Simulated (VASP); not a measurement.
Level of theory: PBE GGA, VASP's PBE PAW potentials (set 64) (plane waves; VASP 6.6.1).

VASP input:

**INCAR**
```
SYSTEM  =  Mg2Si
PREC  =  Accurate; ENCUT  =  500; LREAL  =  .FALSE.
LASPH  =  .TRUE.
EDIFF  =  1E-6; NELM  =  100; ALGO  =  Normal
ISMEAR  =  0; SIGMA  =  0.05
GGA  =  PE
IBRION  =  2; NSW  =  40; ISIF  =  3
EDIFFG  =  -0.02
LWAVE  =  .FALSE.; LCHARG  =  .FALSE.
```

KPOINTS:
```
Automatic mesh
0
Gamma
6 6 6
0 0 0
```

### POSCAR
```
Mg2Si
1
    0.0000000000     3.1799738354     3.1799738354
    3.1799738354     0.0000000000     3.1799738354
    3.1799738354     3.1799738354    -0.0000000000
Mg Si
2 1
Direct
  0.2500000000   0.2500000000   0.2500000000
  0.7500000000   0.7500000000   0.7500000000
  1.0000000000   1.0000000000   0.0000000000
```

POTCAR, in this order: Mg Si (PBE.64 set). Program: vasp_std.

The resulting files:

**OUTCAR**
```
 ion  position               nearest neighbor table
   1  0.250  0.250  0.250-   3 2.75   3 2.75   3 2.75   3 2.75   2 3.18   2 3.18   2 3.18   2 3.18
                             2 3.18   2 3.18
   2  0.750  0.750  0.750-   3 2.75   3 2.75   3 2.75   3 2.75   1 3.18   1 3.18   1 3.18   1 3.18
                             1 3.18   1 3.18
   3  0.000  0.000  0.000-   2 2.75   1 2.75   2 2.75   1 2.75   2 2.75   2 2.75   1 2.75   1 2.75
  LATTYP: Found a face centered cubic cell.
 ALAT       =     6.3599476708
 Subroutine PRICEL returns:
 Original cell was already a primitive cell.
 Subroutine GETGRP returns: Found 48 space group operations
The static configuration has the point symmetry O_h .
The dynamic configuration has the point symmetry O_h .
 Subroutine INISYM returns: Found 48 space group operations
 Subroutine IBZKPT returns following result:
 Found     16 irreducible k-points:

 Following reciprocal coordinates:
            Coordinates               Weight
  0.000000  0.000000  0.000000      1.000000
  0.166667  0.000000  0.000000      8.000000
  0.333333  0.000000  0.000000      8.000000
  0.500000  0.000000  0.000000      4.000000
  0.166667  0.166667  0.000000      6.000000
  0.333333  0.166667  0.000000     24.000000
  0.500000  0.166667  0.000000     24.000000
 -0.333333  0.166667  0.000000     24.000000
 -0.166667  0.166667  0.000000     12.000000
  0.333333  0.333333  0.000000      6.000000
  0.500000  0.333333  0.000000     24.000000
 -0.333333  0.333333  0.000000     12.000000
  0.500000  0.500000  0.000000      3.000000
  0.500000  0.333333  0.166667     24.000000
 -0.333333  0.333333  0.166667     24.000000
 -0.333333  0.500000  0.166667     12.000000
   k-points           NKPTS =     16   k-points in BZ     NKDIM =     16   number of bands    NBANDS=      8
   number of dos      NEDOS =    301   number of ions     NIONS =      3
   total plane-waves  NPLWV =  46656
   dimension x,y,z NGX =    36 NGY =   36 NGZ =   36
   dimension x,y,z NGXF=    72 NGYF=   72 NGZF=   72
   ions per type =               2   1
   PREC   = accura    normal or accurate (medium, high low for compatibility)
   ISTART =      0    job   : 0-new  1-cont  2-samecut
   ICHARG =      2    charge: 1-file 2-atom 10-const
   ISPIN  =      1    spin polarized calculation?
   LNONCOLLINEAR =      F non collinear calculations
   LSORBIT =      F    spin-orbit coupling
   INIWAV =      1    electr: 0-lowe 1-rand  2-diag
   ENCUT  =  500.0 eV  36.75 Ry    6.06 a.u.   8.20  8.20  8.20*2*pi/ulx,y,z
   NELM   =    100;   NELMIN=  2; NELMDL= -5     # of ELM steps
   EDIFF  = 0.1E-05   stopping-criterion for ELM
   LREAL  =      F    real-space projection
   NLSPLINE    = F    spline interpolate recip. space projectors
   LMAXMIX     =    2 max onsite mixed and CHGCAR
   VOSKOWN=      0    Vosko Wilk Nusair interpolation
   EDIFFG = -.2E-01   stopping-criterion for IOM
   NSW    =     40    number of steps for IOM
   NBLOCK =      1;   KBLOCK =     40    inner block; outer block
   IBRION =      2    ionic relax: 0-MD 1-quasi-New 2-CG
   NFREE  =      1    steps in history (QN), initial steepest desc. (CG)
   ISIF   =      3    stress and relaxation
   ISYM   =      2    0-nonsym 1-usesym 2-fastsym
   TEIN   =    0.0    initial temperature
   TEBEG  =    0.0;   TEEND  =   0.0 temperature during run
   SMASS  =  -3.00    Nose mass-parameter (am)
   PSTRESS=    0.0 pullay stress
   NELECT =       8.0000    total number of electrons
   EFERMI =   0.00;   METHOD = LEGACY
   ISMEAR =     0;   SIGMA  =   0.05  broadening in eV -4-tet -1-fermi 0-gaus
   IALGO  =     38    algorithm
   LDIAG  =      T    sub-space diagonalisation (order eigenvalues)
   IMIX   =      4    mixing-type and parameters
     AMIX     =   0.40;   BMIX     =  1.00
     AMIX_MAG =   1.60;   BMIX_MAG =  1.00
     AMIN     =   0.10
...
```

### OSZICAR
```
       N       E                     dE             d eps       ncg     rms          rms(c)
DAV:   1     0.548774825479E+01    0.54877E+01   -0.27003E+03   256   0.701E+02
DAV:   2    -0.917877961618E+01   -0.14667E+02   -0.14213E+02   392   0.647E+01
DAV:   3    -0.945814123161E+01   -0.27936E+00   -0.27936E+00   360   0.104E+01
DAV:   4    -0.945930712708E+01   -0.11659E-02   -0.11659E-02   392   0.754E-01
DAV:   5    -0.945931222154E+01   -0.50945E-05   -0.50944E-05   336   0.389E-02    0.351E+00
DAV:   6    -0.896504648372E+01    0.49427E+00   -0.12401E+00   272   0.464E+00    0.197E+00
DAV:   7    -0.889577304350E+01    0.69273E-01   -0.40347E-01   336   0.285E+00    0.919E-01
DAV:   8    -0.889567788373E+01    0.95160E-04   -0.10935E-02   280   0.779E-01    0.232E-01
DAV:   9    -0.889567385043E+01    0.40333E-05   -0.13787E-04   376   0.915E-02    0.160E-01
DAV:  10    -0.889575928347E+01   -0.85433E-04   -0.19785E-04   296   0.819E-02    0.619E-02
DAV:  11    -0.889575400375E+01    0.52797E-05   -0.77670E-06   296   0.151E-02    0.352E-02
DAV:  12    -0.889575210239E+01    0.19014E-05   -0.14969E-05   256   0.181E-02    0.519E-03
DAV:  13    -0.889575219078E+01   -0.88392E-07   -0.49439E-07   224   0.455E-03
   1 F= -.88957522E+01 E0= -.88957466E+01  d E =-.889575E+01
```

### OUTCAR
```
------------------------ aborting loop because EDIFF is reached ----------------------------------------
  FORCE on cell =-STRESS in cart. coord.  units (eV):
  Direction    XX          YY          ZZ          XY          YZ          ZX
  --------------------------------------------------------------------------------------
  Total       -0.0097340     -0.0097340     -0.0097340      0.0000000      0.0000000     -0.0000000
  in kB       -0.2424933     -0.2424933     -0.2424933      0.0000000      0.0000000     -0.0000000
  external PRESSURE =      -0.2424933 kB  Pullay stress =       0.0000000 kB
  volume of cell :       64.31
      direct lattice vectors                 reciprocal lattice vectors
     0.000000000  3.179973835  3.179973835    -0.157233998  0.157233998  0.157233998
     3.179973835  0.000000000  3.179973835     0.157233998 -0.157233998  0.157233998
     3.179973835  3.179973835  0.000000000     0.157233998  0.157233998 -0.157233998
  FREE ENERGIE OF THE ION-ELECTRON SYSTEM (eV)
  ---------------------------------------------------
  free  energy   TOTEN  =        -8.8957521908 eV

  energy  without entropy=       -8.8957409290  energy(sigma->0) =       -8.89574656

 reached required accuracy - stopping structural energy minimisation
```
(Selected blocks of OUTCAR.)

The compound is Mg2Si in the antifluorite structure. It was relaxed first.
